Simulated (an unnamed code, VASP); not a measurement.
# Cross-check of PbF2 between VASP and the unnamed code

Wanted: the spread between two codes on one cell, functional and k mesh. The cell is generated by rule, not measured, and may not be a known phase. The cell is taken from a series of runs on this material, whose earlier steps may have relaxed, scaled, displaced or heated it; both programs get it as it stands.

Method: plane waves, with VASP 6.6.1 beside it; PBEsol, in the unnamed code.

The structure was built from a prototype and need not be the compound's stable phase.

**1. Starting point**

The structure is tetragonal, space group P4_2/mnm (No. 136). The conventional cell has a = 5.596 Å, b = 5.596 Å, c = 3.888 Å, α = 90.00°, β = 90.00°, γ = 90.00°. Nearest to Pb lie 6 F at 2.44 to 2.47 Å. F has 3 Pb at 2.44 to 2.47 Å nearest. Farther neighbours and most contacts between anions are not listed.

**2. The unnamed code: zone-centre phonons, PBEsol**

The unnamed code runs on its default PAW (the set named soft_2) files.

Second derivatives magnify differences that forces hide, and they need a tight electronic threshold.

File input.yaml:

```yaml
crystal:
  lattice:
    - [5.5955789177, 0.0, 0.0]
    - [0.0, 5.5955789177, 0.0]
    - [0.0, 0.0, 3.8880504769]
  atoms:
    - { symbol: Pb, position: [0.0, 0.0, 0.0] }
    - { symbol: Pb, position: [0.5, 0.5, 0.5] }
    - { symbol: F, position: [0.307730761, 0.307730761, 0.0] }
    - { symbol: F, position: [0.692269239, 0.692269239, 0.0] }
    - { symbol: F, position: [0.807730761, 0.192269239, 0.5] }
    - { symbol: F, position: [0.192269239, 0.807730761, 0.5] }
kpoints:
  mp_grid: { grid: [4, 4, 6] }
hamiltonian:
  xc: pbesol
scf:
  occupations: { method: fixed }
output:
  eigenvalues: true
phonons:
  method: dfpt
  qmesh: [1, 1, 2]
  temperatures: { t_max: 1000, t_step: 50 }
  qpath:
    path:
      - [[0.0, 0.0, 0.0], [0.0, 0.5, 0.0], [0.5, 0.5, 0.0], [0.0, 0.0, 0.0], [0.0, 0.0, 0.5], [0.0, 0.5, 0.5], [0.5, 0.5, 0.5], [0.0, 0.0, 0.5]]
      - [[0.0, 0.5, 0.0], [0.0, 0.5, 0.5]]
      - [[0.5, 0.5, 0.0], [0.5, 0.5, 0.5]]
    npoints: 10
  non_analytic_term:
    high_frequency_dielectric_tensor: [[3.0708, 0.0, 0.0], [0.0, 3.0708, 0.0], [0.0, 0.0, 3.2795]]
    born_effective_charges:
      - { species: Pb, tensor: [[2.8893, 0.4633, 0.0], [0.4633, 2.8893, 0.0], [0.0, 0.0, 3.5877]] }
      - { species: Pb, tensor: [[2.8893, -0.4633, 0.0], [-0.4633, 2.8893, 0.0], [0.0, 0.0, 3.5877]] }
      - { species: F, tensor: [[-1.4446, -0.9862, 0.0], [-0.9862, -1.4446, 0.0], [0.0, 0.0, -1.7939]] }
      - { species: F, tensor: [[-1.4446, -0.9862, 0.0], [-0.9862, -1.4446, 0.0], [0.0, 0.0, -1.7939]] }
      - { species: F, tensor: [[-1.4446, 0.9862, 0.0], [0.9862, -1.4446, 0.0], [0.0, 0.0, -1.7939]] }
      - { species: F, tensor: [[-1.4446, 0.9862, 0.0], [0.9862, -1.4446, 0.0], [0.0, 0.0, -1.7939]] }
    source: "zone-centre run at this cell"
```

The run is started by

```
$ dft run input.yaml --threads 8 --pin off --max-ram 14336MiB --backend cpu --events-out ev --progress --plain --runs-dir out
```

Numbers of over 12 decimals in the logs are rounded to 6 here.

The log of the run:

```text
Warning: phonons: the dynamical matrix that this run interpolates holds no multipole term above the dipole-dipole one, and a site of this crystal is no centre of inversion, so its interpolated transverse optical and acoustic branches and sound speeds can stay off near Gamma, and the density of states and the thermodynamics with them. What a run solves at a wave vector of phonons.qpoints, Gamma apart, where the deck admits one, is free of this, and under fd what a larger phonons.supercell samples
Engine: dft, aarch64-unknown-linux-gnu
Pseudopotentials: kind: paw
Pseudopotential: Pb, paw, valence charge 14, recommended cutoff 420 eV (normal), Pb.paw
Pseudopotential: F, paw, valence charge 7, recommended cutoff 420 eV (normal), F.paw
Functional definition: PBEsol
  exchange = pbesol_x
  correlation = pbesol_c
Crystal: 6 atoms, lattice volume = 121.737 Å³
Basis set: ecut = 420 eV, 2401 PW (Γ), exchange–correlation on 80×80×60 points (8 copies of the dense FFT grid, shifted against one another)
Bands: 34, of which v1, the nominal top of the filled ones, is band 28 counted from 1 (27 counted from 0)
Symmetry: 16 space group operations
k-points: 24 of 96
Non-local potential: Pb, projectors of the file, l = 0: 2, l = 1: 2, l = 2: 2, l = 3: 2
Non-local potential: F, projectors of the file, l = 0: 2, l = 1: 2, l = 2: 1
PAW form: soft (Blöchl's): semilocal exchange-correlation on the pseudo side does not see the compensation charge
PAW frozen core: Pb, regenerated for the run's functional, and the local potential with it (the file was generated under x = pbe(κ = 0.804, μ = 0.219515), c = pbe(β = 0.066725))
PAW frozen core: F, regenerated for the run's functional, and the local potential with it (the file was generated under x = pbe(κ = 0.804, μ = 0.219515), c = pbe(β = 0.066725))
PAW one-centre angular grid: Pb, 590 points (default); XC on 64 Gauss nodes
PAW one-centre angular grid: F, 110 points (default); XC on 64 Gauss nodes
Initial density: superposition of atomic densities (neutral atoms: chi_scale 0, normalization atom), corrected by the library's trained network
Initial wavefunctions: pseudopotential atomic-orbital guess
Functional: x = pbesol(κ = 0.804, μ = 0.123457), c = pbesol(β = 0.046)
SCF iter   1: F=—  HF=-26714.058298 eV  |F-HF|=—  |Δ(HF+E_count)|=         —  Δρ=1.19e-2  dr2=1.15e-1  ethr=1.77e-3  ⟨swp⟩=5.0  Hψ=2855  notcnv=0  defer=92
preconditioner: auto → Resta (q_TF=auto, 2.397 Å⁻¹)  ε∞=3.5  [insulator: Δε(μ)=3.527 eV  Ē_g=15.775 eV  n_scr=30 (ndim 8)  ℏωp=25.2 eV  f_vac=0.219  ε∞_Penn≈3.5]
SCF iter   2: F=—  HF=-26714.032529 eV  |F-HF|=—  |Δ(HF+E_count)|=   2.58e-2  Δρ=3.54e-3  dr2=7.54e-3  ethr=2.05e-4  ⟨swp⟩=2.1  Hψ=1725  notcnv=0  defer=94
SCF iter   3: F=—  HF=-26714.030703 eV  |F-HF|=—  |Δ(HF+E_count)|=   1.83e-3  Δρ=6.57e-4  dr2=3.62e-4  ethr=1.35e-5  ⟨swp⟩=2.0  Hψ=1306  notcnv=0  defer=95
SCF iter   4: F=—  HF=-26714.030809 eV  |F-HF|=—  |Δ(HF+E_count)|=   1.06e-4  Δρ=1.14e-4  dr2=1.78e-5  ethr=6.46e-7  ⟨swp⟩=2.0  Hψ=1400  notcnv=0  defer=95
SCF iter   5: F=—  HF=-26714.030824 eV  |F-HF|=—  |Δ(HF+E_count)|=   1.54e-5  Δρ=2.35e-5  dr2=8.53e-7  ethr=3.17e-8  ⟨swp⟩=2.0  Hψ=1111  notcnv=0  defer=52
SCF iter   6: F=—  HF=-26714.030824 eV  |F-HF|=—  |Δ(HF+E_count)|=   1.37e-7  Δρ=8.31e-6  dr2=1.20e-7  ethr=1.52e-9  ⟨swp⟩=3.0  Hψ=1344  notcnv=0  defer=41
SCF iter   7: F=—  HF=-26714.030824 eV  |F-HF|=—  |Δ(HF+E_count)|=   2.71e-7  Δρ=2.00e-6  dr2=5.31e-9  ethr=2.14e-10  ⟨swp⟩=2.0  Hψ=1104  notcnv=0  defer=41
SCF iter   8: F=—  HF=-26714.030824 eV  |F-HF|=—  |Δ(HF+E_count)|=   1.53e-8  Δρ=4.80e-7  dr2=3.13e-10  ethr=9.47e-12  ⟨swp⟩=2.0  Hψ=1391  notcnv=0  defer=41
SCF iter   9: F=—  HF=-26714.030824 eV  |F-HF|=—  |Δ(HF+E_count)|=  2.76e-10  Δρ=7.95e-8  dr2=1.14e-11  ethr=1.00e-12  ⟨swp⟩=2.0  Hψ=1336  notcnv=0  defer=41
SCF iter  10: F=-26714.030824 eV  HF=-26714.030824 eV  |F-HF|=3.64e-12  |Δ(HF+E_count)|=  2.55e-11  Δρ=2.09e-8  dr2=6.78e-13  ethr=1.00e-12  ⟨swp⟩=11.2  Hψ=4509  notcnv=0
SCF 1 converged in 10 iterations: F = -26714.030824 eV  dr2 = 6.78e-13
  greatest PAW one-centre occupation: 0.985 electrons in one spin orbital (limit 2), on the Pb atom at site 0 (counted from 0), in its partial waves of l = 2
NSCF: frozen V_eff on 24 k-points
NSCF: frozen V_eff on 40 k-points
DFPT response loops at q = (0, 0, 0) (fractional): preconditioner auto → none (the input reference at scf.mixing.eps_inf says where Resta's filter doesn't serve); β = 0.50; Broyden in place of MSR1
NSCF: frozen V_eff on 80 k-points
DFPT response loops at q = (0, 0, -0.5) (fractional): mixed as the last ones told, above
SCF converged after 10 iterations
Free energy (F): -26714.030824 eV
Harris-Foulkes:  -26714.030824 eV  (|F-HF|=3.64e-12)
Internal energy: -26714.030824 eV  (E = F + TS)
E sigma→0 (E₀):  -26714.030824 eV
Fermi energy:    3.753022 eV
--- Per-component energies (eV) ---
  E_band       = -349.841249
  E_kinetic    = 1394.211763
  E_local      = -5115.197454  (includes V_loc(G=0)·N_el)
  E_nonlocal   = 999.885371
  E_hartree    = 1980.674279
  E_xc         = -753.409656
  E_vxc        = -671.313741  (∫ρ·V_xc dr)
  E_paw        = -21276.977511  (= ΣΔE_a)
  E_vpaw       = -918.783881  (= ΣTr[D̂ρ^β])
  E_aug_tail   = 0.008158  (compensation charges beyond the density's cutoff)
  E_ewald      = -3943.519778
  E_core_change = 0.294004  (= ΣΔE_core)
  E_smearing   = -0.000000  (= −TS)
  E_closure    = -0.000000  (closes the sum)
  Σ components = -26714.030824   (vs F -26714.030824, Δ=0.00e0)
--- Band table (eV; the first three rows and the last of 24) ---
  k-point 0: bands = [... 24 lower, 1.3158, 1.3158, 1.5627, 3.7050, 7.5030, 7.5030, 10.6994, 10.6994, ... 2 higher]
  k-point 1: bands = [... 24 lower, 1.3176, 1.4818, 1.5106, 3.7530, 7.9725, 7.9725, 9.8319, 10.6956, ... 2 higher]
  k-point 2: bands = [... 24 lower, 1.2741, 1.3666, 2.4597, 3.7042, 8.9481, 9.0046, 9.0046, 9.6719, ... 2 higher]
  k-point 23: bands = [... 24 lower, 1.3500, 1.3500, 2.9253, 2.9253, 9.1266, 9.1266, 9.3628, 9.3628, ... 2 higher]
--- Phonons (Γ-DFPT): 4 representative perturbations + reference (Σ response iterations 13) ---
  ASR residual: 1.997e-5 → 0.000e0 eV/Å²; symmetrization residual: 6.455e-6 eV/Å²
  ASR residual per site (eV/Å²): 1.90e-5 1.90e-5 2.00e-5 2.00e-5 2.00e-5 2.00e-5
  Γ frequencies (cm⁻¹): 0.00 0.00 0.00 39.56 45.44 45.44 48.08 72.72 114.17 114.17 115.03 151.61 161.06 161.06 221.76 221.76 292.60 371.31
--- Phonons (arbitrary-q DFPT): 2 irreducible q on the 1×1×2 mesh ---
  q = [0.0000, 0.0000, 0.0000] (star 1, of the zone-centre solve; hermiticity 2.27e-6, symmetrization 2.36e-12): -0.00 -0.00 0.00 39.56 45.44 45.44 48.08 72.72 114.17 114.17 115.03 151.61 161.06 161.06 221.76 221.76 292.60 371.31
  q = [0.0000, 0.0000, -0.5000] (star 1, 4 solved perturbations in 136 linear systems a pass and spin channel, the states on 40 of 96 k-point pairs; hermiticity 2.01e-6, symmetrization 1.01e-12): -59.57 -59.57 65.61 65.61 75.30 75.30 100.42 100.42 117.24 117.24 117.48 117.48 198.95 198.95 226.12 226.12 328.01 328.01
  sum rule: each row above includes the acoustic sum rule's correction from the zone centre's row sums; it moved no ω² by more than (0.70 cm⁻¹)²
  mesh force constants: q→R imaginary residual 0.00e0; ASR residual 1.997e-5 → 0.000e0 eV/Å²; symmetrization residual 2.665e-15 eV/Å²
  interpolated dispersion: 94 rows × 18 modes
  density of states and harmonic sums: on the 11×11×16 q-mesh, interpolated from the force constants of a 1×1×2 supercell (with the dipole–dipole term of supplied tensors)
  largest difference from the sums on the solved wave vectors: F 4.22e-1 eV, S 5.89e-4 and C_V 1.65e-4 eV/K
  zero-point energy: 0.154670 eV/cell   skipped modes (ω ≤ 0): 125, of them read as no rigid motion or as one in doubt: 122 (5.713e-1 modes/cell left out, lowest -59.57 cm⁻¹)   left out of the sums: 3.18e-2 of the cell's modes: C_V's classical limit lies that fraction below 3 k_B per atom; for a crystal, a wire or a layer, F and S can be off by more, and a phonons.interpolated_qmesh denser along its periods is the remedy for the sampling
```

Run time: 18 s. Hardware: 8 threads of Arm Neoverse V2, shared host.

Reading the cycles: dr2 is the Hartree energy of the density residual (eV), the measure of convergence; HF is the Harris–Foulkes estimate of the energy, which meets the free energy F at convergence.

**3. VASP: zone-centre phonons, PBEsol**

The same cell, functional and mesh now go to VASP, with its own data sets.

Lines of VASP's logs that name or quote its potential files are left out.

File INCAR:

```
SYSTEM = PbF2
PREC = Accurate
ENCUT = 600
EDIFF = 1E-08
NELM = 120
ISMEAR = 0
SIGMA = 0.01
LREAL = .FALSE.
ALGO = Normal
GGA = PS
NBANDS = 34
LORBIT = 11
LWAVE = .FALSE.
LCHARG = .FALSE.
ISIF = 2
IBRION = 8
LASPH = .TRUE.
GGA_COMPAT = .FALSE.
EFERMI = MIDGAP
KPAR = 2
```

File POSCAR:

```
PbF2
1.0
    5.5955789177      0.0000000000      0.0000000000
    0.0000000000      5.5955789177      0.0000000000
    0.0000000000      0.0000000000      3.8880504769
Pb F
2 4
Direct
    0.0000000000      0.0000000000      0.0000000000
    0.5000000000      0.5000000000      0.5000000000
    0.3077307610      0.3077307610      0.0000000000
    0.6922692390      0.6922692390      0.0000000000
    0.8077307610      0.1922692390      0.5000000000
    0.1922692390      0.8077307610      0.5000000000
```

File KPOINTS:

```
Automatic mesh
0
Gamma
4 4 6
0 0 0
```

The projector-augmented-wave data sets are Pb_d and F (PBE family, release 64).

The run is started by

```
$ mpirun -np 2 vasp_std
```

The log of the run:

```text
[banner, memory and clock lines left out]
running    2 mpi-ranks, on    1 nodes
 distrk:  each k-point on    1 cores,    2 groups
 distr:  one band on    1 cores,    1 groups

 POSCAR found type information on POSCAR PbF
 POSCAR found :  2 types and       6 ions
|                                                                             |
|               ----> ADVICE to this user running VASP <----                  |
|                                                                             |
|     You enforced a specific xc type in the INCAR file but a different       |
|     [... a line on the potential file left out ...]
|     I HOPE YOU KNOW WHAT YOU ARE DOING!                                     |
|                                                                             |

 LDA part: xc-table for (Slater+PW92), standard interpolation
 POSCAR, INCAR and KPOINTS ok, starting setup
 FFT: planning ... GRIDC
 FFT: planning ... GRID_SOFT
 FFT: planning ... GRID
 WAVECAR not read
 entering main loop
       N       E                     dE             d eps       ncg     rms          rms(c)
DAV:   1     0.783199564375E+03    0.78320E+03   -0.30590E+04  1632   0.203E+03
DAV:   2     0.860692231817E+02   -0.69713E+03   -0.67427E+03  1790   0.535E+02
DAV:   3    -0.271823858638E+02   -0.11325E+03   -0.11094E+03  1988   0.234E+02
DAV:   4    -0.326857863425E+02   -0.55034E+01   -0.54722E+01  1970   0.564E+01
DAV:   5    -0.328579926846E+02   -0.17221E+00   -0.17203E+00  2224   0.956E+00    0.104E+01
DAV:   6    -0.294728131871E+02    0.33852E+01   -0.13748E+01  2388   0.275E+01    0.394E+00
DAV:   7    -0.294547570588E+02    0.18056E-01   -0.10577E+00  1672   0.532E+00    0.224E+00
DAV:   8    -0.294372371600E+02    0.17520E-01   -0.23252E-01  1796   0.429E+00    0.618E-01
DAV:   9    -0.294336865602E+02    0.35506E-02   -0.31445E-02  2470   0.131E+00    0.144E-01
DAV:  10    -0.294358264723E+02   -0.21399E-02   -0.29419E-03  1882   0.435E-01    0.341E-02
DAV:  11    -0.294358897589E+02   -0.63287E-04   -0.16601E-04  2122   0.812E-02    0.128E-02
DAV:  12    -0.294359012473E+02   -0.11488E-04   -0.34848E-05  2234   0.477E-02    0.826E-03
DAV:  13    -0.294359003181E+02    0.92919E-06   -0.81065E-06  2326   0.281E-02    0.142E-03
DAV:  14    -0.294359003668E+02   -0.48753E-07   -0.89478E-07  1764   0.628E-03    0.778E-04
DAV:  15    -0.294359004921E+02   -0.12528E-06   -0.48577E-08  1680   0.169E-03    0.200E-04
DAV:  16    -0.294359005218E+02   -0.29715E-07   -0.95594E-09  1194   0.116E-03    0.158E-04
DAV:  17    -0.294359005216E+02    0.23192E-09   -0.26922E-09   834   0.431E-04
   1 F= -.29435901E+02 E0= -.29435901E+02  d E =0.000000E+00
 Linear response reoptimize wavefunctions to high precision
DAV:   1    -0.294359005229E+02   -0.13360E-08   -0.70406E-10   836   0.266E-04
DAV:   2    -0.294359005229E+02    0.15461E-10   -0.23863E-10   822   0.156E-04
 Linear response DOF=           4
 Linear response progress:
  Degree of freedom:   1/  4
       N       E                     dE             d eps       ncg     rms          rms(c)
RMM:   1    -0.343227116386E+00   -0.34323E+00   -0.22105E-01  4096   0.398E+00
RMM:   2    -0.345248558550E+00   -0.20214E-02   -0.13150E-02  4189   0.678E-01    0.679E-02
RMM:   3    -0.344464865432E+00    0.78369E-03   -0.24907E-03  4441   0.208E-01    0.495E-02
RMM:   4    -0.344116239072E+00    0.34863E-03   -0.55454E-04  4574   0.891E-02    0.240E-02
RMM:   5    -0.343862256989E+00    0.25398E-03   -0.24458E-04  4701   0.656E-02    0.817E-03
RMM:   6    -0.343935863214E+00   -0.73606E-04   -0.46098E-05  4287   0.318E-02    0.304E-03
RMM:   7    -0.343973222698E+00   -0.37359E-04   -0.24076E-05  4300   0.173E-02    0.967E-04
RMM:   8    -0.343985059341E+00   -0.11837E-04   -0.15818E-05  4381   0.939E-03    0.575E-04
RMM:   9    -0.343984348005E+00    0.71134E-06   -0.49048E-06  4484   0.507E-03    0.199E-04
RMM:  10    -0.343984562814E+00   -0.21481E-06   -0.35646E-06  4252   0.245E-03    0.197E-04
RMM:  11    -0.343984348238E+00    0.21458E-06   -0.52034E-07  4562   0.137E-03    0.892E-05
RMM:  12    -0.343983860887E+00    0.48735E-06   -0.11608E-06  4314   0.688E-04    0.406E-05
RMM:  13    -0.343983736076E+00    0.12481E-06    0.24929E-07  4689   0.337E-04    0.179E-05
RMM:  14    -0.343983766857E+00   -0.30782E-07   -0.17903E-07  4758   0.172E-04    0.717E-06
RMM:  15    -0.343983736336E+00    0.30521E-07    0.60300E-08  4747   0.839E-05    0.496E-06
RMM:  16    -0.343983739799E+00   -0.34630E-08   -0.21789E-09  4489   0.384E-05    0.270E-06
 first order change of Fermi-energy   0.39651E-04
 force on displaced ion       1 direction 1 :  -5.762  -0.045   0.000
 Linear response progress:
  Degree of freedom:   2/  4
       N       E                     dE             d eps       ncg     rms          rms(c)
RMM:   1    -0.330642028727E+00   -0.33064E+00   -0.22658E-01  2782   0.393E+00
RMM:   2    -0.332053389180E+00   -0.14114E-02   -0.11046E-02  2880   0.709E-01    0.580E-02
RMM:   3    -0.331600943362E+00    0.45245E-03   -0.96719E-04  3003   0.195E-01    0.331E-02
RMM:   4    -0.330879577705E+00    0.72137E-03   -0.27360E-04  3002   0.818E-02    0.711E-03
RMM:   5    -0.330935062279E+00   -0.55485E-04   -0.33611E-05  2920   0.320E-02    0.386E-03
RMM:   6    -0.330938118503E+00   -0.30562E-05   -0.29189E-05  2892   0.162E-02    0.132E-03
RMM:   7    -0.330942736658E+00   -0.46182E-05   -0.15603E-05  2940   0.790E-03    0.398E-04
RMM:   8    -0.330942755051E+00   -0.18394E-07   -0.38016E-06  3046   0.432E-03    0.130E-04
RMM:   9    -0.330943517337E+00   -0.76229E-06   -0.20143E-08  2908   0.207E-03    0.603E-05
RMM:  10    -0.330943432482E+00    0.84855E-07   -0.32364E-07  3156   0.108E-03    0.199E-05
RMM:  11    -0.330943331544E+00    0.10094E-06    0.19071E-07  3144   0.469E-04    0.902E-06
RMM:  12    -0.330943516266E+00   -0.18472E-06   -0.55388E-07  3162   0.222E-04    0.538E-06
RMM:  13    -0.330943460213E+00    0.56054E-07    0.21729E-08  3115   0.956E-05    0.354E-06
RMM:  14    -0.330943467449E+00   -0.72364E-08    0.73673E-08  3040   0.474E-05    0.191E-06
 first order change of Fermi-energy  -0.17004E-03
 force on displaced ion       1 direction 3 :   0.000   0.000  -1.854
 Linear response progress:
  Degree of freedom:   3/  4
       N       E                     dE             d eps       ncg     rms          rms(c)
RMM:   1    -0.549244261287E+00   -0.54924E+00    0.59479E-01  5611   0.342E+00
RMM:   2    -0.539503010347E+00    0.97413E-02   -0.22592E-02  3795   0.114E+00    0.722E-02
RMM:   3    -0.540612290611E+00   -0.11093E-02   -0.55591E-03  4154   0.538E-01    0.427E-02
RMM:   4    -0.541967592858E+00   -0.13553E-02   -0.15223E-03  3994   0.268E-01    0.119E-02
RMM:   5    -0.541962672523E+00    0.49203E-05   -0.36176E-04  4558   0.114E-01    0.857E-03
RMM:   6    -0.541905419554E+00    0.57253E-04   -0.58265E-05  3936   0.477E-02    0.179E-03
RMM:   7    -0.541945060295E+00   -0.39641E-04   -0.78141E-06  4336   0.197E-02    0.117E-03
RMM:   8    -0.541945545251E+00   -0.48496E-06   -0.49152E-06  4209   0.904E-03    0.433E-04
RMM:   9    -0.541941629241E+00    0.39160E-05   -0.11842E-06  4500   0.308E-03    0.238E-04
RMM:  10    -0.541941604090E+00    0.25151E-07   -0.53246E-07  4283   0.141E-03    0.148E-04
RMM:  11    -0.541942227746E+00   -0.62366E-06    0.20846E-07  4422   0.628E-04    0.310E-05
RMM:  12    -0.541942277410E+00   -0.49664E-07    0.23638E-07  4296   0.292E-04    0.192E-05
RMM:  13    -0.541942369204E+00   -0.91795E-07   -0.80241E-08  4399   0.134E-04    0.620E-06
RMM:  14    -0.541942361933E+00    0.72717E-08   -0.83171E-08  4355   0.664E-05    0.298E-06
 first order change of Fermi-energy  -0.15939E+00
 force on displaced ion       3 direction 1 :  -2.629  -2.076   0.000
 Linear response progress:
  Degree of freedom:   4/  4
       N       E                     dE             d eps       ncg     rms          rms(c)
RMM:   1    -0.543549222767E+00   -0.54355E+00    0.62215E-01  4542   0.338E+00
RMM:   2    -0.532739352389E+00    0.10810E-01   -0.25579E-02  3130   0.122E+00    0.758E-02
RMM:   3    -0.533815049124E+00   -0.10757E-02   -0.67181E-03  3569   0.564E-01    0.447E-02
RMM:   4    -0.535147382615E+00   -0.13323E-02   -0.13363E-03  3572   0.244E-01    0.131E-02
RMM:   5    -0.535250158020E+00   -0.10278E-03   -0.22475E-04  3812   0.951E-02    0.655E-03
RMM:   6    -0.535238588122E+00    0.11570E-04   -0.42535E-05  3670   0.407E-02    0.148E-03
RMM:   7    -0.535243167294E+00   -0.45792E-05   -0.70284E-06  3658   0.149E-02    0.720E-04
RMM:   8    -0.535249764352E+00   -0.65971E-05   -0.17235E-06  3805   0.636E-03    0.269E-04
RMM:   9    -0.535243410613E+00    0.63537E-05   -0.16646E-07  3937   0.266E-03    0.903E-05
RMM:  10    -0.535244483472E+00   -0.10729E-05   -0.18021E-07  3990   0.911E-04    0.331E-05
RMM:  11    -0.535244944907E+00   -0.46144E-06    0.90426E-08  3905   0.384E-04    0.228E-05
RMM:  12    -0.535245351775E+00   -0.40687E-06    0.14103E-08  3699   0.166E-04    0.519E-06
RMM:  13    -0.535245201872E+00    0.14990E-06    0.70695E-09  4015   0.759E-05    0.189E-06
RMM:  14    -0.535245215127E+00   -0.13255E-07    0.13999E-08  3642   0.321E-05    0.136E-06
RMM:  15    -0.535245216375E+00   -0.12476E-08    0.35063E-09  3183   0.138E-05    0.355E-07
 first order change of Fermi-energy   0.15947E-03
 force on displaced ion       3 direction 3 :   0.006   0.006  -2.043
 Linear response finished
```

(Part 1 of 2 ends here.)

[Lines on the potential files, build, host, timing and source positions are cut from VASP's logs without a mark.]

[Logs are printed without paths, hosts, clocks, repeated set-up lines and the standing remarks that a program may print on its own settings, such as how far it seeks lower states.]

[Hosts, paths, dates, database ids (printed as entryN), source tags and the programs' standing remarks are cut or masked in the printed files.]

[VASP runs that did not converge can be left out without a line of their own.]
